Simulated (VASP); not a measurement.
These are PBE GGA, VASP's PBE PAW potentials (set 64) (plane waves; VASP) values and carry that method's errors.

VASP input:

### POSCAR
```
PI2
1.0
  5.1986123368   0.1294141227  -0.0921748035
  1.3806572422   7.5928291956  -0.0785065314
  2.2637145905   0.9756220912   7.1586212978
P I
2 4
Cartesian
  5.4018367250   1.9959703350   6.8570090753
  3.4411474445   6.7018950745   0.1309308876
  4.1363276585   2.3909020215   4.7503154546
  4.7066565110   6.3069633880   2.2376245083
  1.8809481066   2.4139564039   1.3344462347
  6.9620360629   6.2839090056   5.6534937282
```

### INCAR
```
ISMEAR = 0   ! Gaussian
PREC = Accurate
GGA = PE   ! PBE
LREAL = F   ! projection in real space or not
ALGO = Normal   ! blocked Davidson
SYSTEM = PI2
SIGMA = 0.05   ! width (eV)
ICHARG = 11   ! fixed density
LWAVE = F
LCHARG = F
LMAXMIX = 4
NELM = 100
ENCUT = 400   ! plane-wave cut-off (eV)
LASPH = T   ! aspherical one-centre terms
EDIFF = 1E-6
```

KPOINTS:
```
k-points along high-symmetry lines
12
Line-mode
Reciprocal
  0.000000   0.000000   0.000000 ! GAMMA
  0.000000   0.000000  -0.500000 ! X

  0.000000  -0.500000   0.000000 ! Y
  0.000000   0.000000   0.000000 ! GAMMA

  0.000000   0.000000   0.000000 ! GAMMA
 -0.500000   0.000000   0.000000 ! Z

 -0.500000  -0.500000  -0.500000 ! R
  0.000000   0.000000   0.000000 ! GAMMA

  0.000000   0.000000   0.000000 ! GAMMA
 -0.500000  -0.500000   0.000000 ! T

 -0.500000   0.000000  -0.500000 ! U
  0.000000   0.000000   0.000000 ! GAMMA

  0.000000   0.000000   0.000000 ! GAMMA
  0.000000  -0.500000  -0.500000 ! V
```

POTCAR, in this order: P I (PBE.64 set). Program: vasp_std. Read from the step before: CHGCAR.

The resulting files:

**OUTCAR**
```
 ion  position               nearest neighbor table
   1  0.584  0.129  0.967-   2 2.25   3 2.49   5 2.49
   2  0.416  0.871  0.033-   1 2.25   4 2.49   6 2.49
   3  0.444  0.221  0.672-   1 2.49
   4  0.556  0.779  0.328-   2 2.49
   5  0.201  0.290  0.192-   1 2.49
   6  0.799  0.710  0.808-   2 2.49
  LATTYP: Found a triclinic cell.
 ALAT       =     5.2010397458
 B/A-ratio  =     1.6118486479
 C/A-ratio  =     1.4556966339
 COS(alpha) =     0.0199058095
 COS(beta)  =     0.2853027646
 COS(gamma) =     0.4330887469
 Subroutine PRICEL returns:
 Original cell was already a primitive cell.
 Subroutine GETGRP returns: Found  2 space group operations
The static configuration has the point symmetry S_2 .
The dynamic configuration has the point symmetry S_2 .
 Subroutine INISYM returns: Found  2 space group operations
   k-points           NKPTS =     84   k-points in BZ     NKDIM =     84   number of bands    NBANDS=     23
   number of dos      NEDOS =    301   number of ions     NIONS =      6
   total plane-waves  NPLWV =  90000
   dimension x,y,z NGX =    36 NGY =   50 NGZ =   50
   dimension x,y,z NGXF=    72 NGYF=  100 NGZF=  100
...
```

File OSZICAR:
```
       N       E                     dE             d eps       ncg     rms          rms(c)
DAV:   1     0.216301081850E+03    0.21630E+03   -0.12185E+04  3864   0.105E+03
DAV:   2     0.285024883028E+01   -0.21345E+03   -0.21090E+03  5419   0.186E+02
DAV:   3    -0.161361158257E+02   -0.18986E+02   -0.18941E+02  4690   0.647E+01
DAV:   4    -0.166253316294E+02   -0.48922E+00   -0.48817E+00  5640   0.122E+01
DAV:   5    -0.166312067569E+02   -0.58751E-02   -0.58716E-02  4900   0.146E+00
DAV:   6    -0.166314035295E+02   -0.19677E-03   -0.19673E-03  5733   0.219E-01
DAV:   7    -0.166314057649E+02   -0.22354E-05   -0.22354E-05  5049   0.223E-02
DAV:   8    -0.166314057930E+02   -0.28107E-07   -0.28088E-07  3469   0.295E-03
   1 F= -.16631406E+02 E0= -.16631406E+02  d E =-.283364E-13
```

### OUTCAR
```
 val. band max:        0.7037278774   @ k =  -0.5000  -0.5000  -0.5000

 cond. band min:       2.7202136932   @ k =   0.0000  -0.5000   0.0000



 k-point     1 :       0.0000    0.0000    0.0000
  band No.  band energies     occupation
      1     -12.8351      2.00000
      2     -11.8523      2.00000
      3     -11.2466      2.00000
      4     -11.0427      2.00000
      5      -9.3608      2.00000
      6      -7.1213      2.00000
      7      -3.5433      2.00000
      8      -3.2394      2.00000
      9      -2.7289      2.00000
     10      -2.4314      2.00000
     11      -1.4350      2.00000
     12      -1.1647      2.00000
     13      -0.6099      2.00000
     14      -0.3844      2.00000
     15      -0.2843      2.00000
     16      -0.1619      2.00000
     17      -0.0596      2.00000
     18       0.0494      2.00000
     19       0.1943      2.00000
     20       2.8675      0.00000
     21       3.0605      0.00000
     22       3.2874      0.00000
     23       3.8959      0.00000

 k-point     2 :       0.0000    0.0000   -0.0455
  band No.  band energies     occupation
      1     -12.8342      2.00000
      2     -11.8513      2.00000
      3     -11.2498      2.00000
      4     -11.0443      2.00000
      5      -9.3577      2.00000
      6      -7.1197      2.00000
      7      -3.5487      2.00000
      8      -3.2338      2.00000
      9      -2.7276      2.00000
     10      -2.4311      2.00000
     11      -1.4326      2.00000
     12      -1.1643      2.00000
     13      -0.6106      2.00000
     14      -0.3900      2.00000
     15      -0.2751      2.00000
     16      -0.1745      2.00000
     17      -0.0559      2.00000
     18       0.0446      2.00000
     19       0.1895      2.00000
     20       2.8719      0.00000
     21       3.0626      0.00000
     22       3.2820      0.00000
     23       3.8961      0.00000

 k-point     3 :       0.0000    0.0000   -0.0909
  band No.  band energies     occupation
...
```

The density is held fixed in this step, so its total energy and stress have no physical meaning. Without a dispersion term in the relaxation, distances and binding between the weakly bound layers, chains or molecules are unreliable, and so is what depends on them. Unless said otherwise, spin-orbit coupling is left out, though it shifts the bands of the heavy elements here.

The structure comes from a measured PI2 entry of the Crystallography Open Database, whose conditions weren't checked. It was relaxed first, which changed the volume by +30 %.
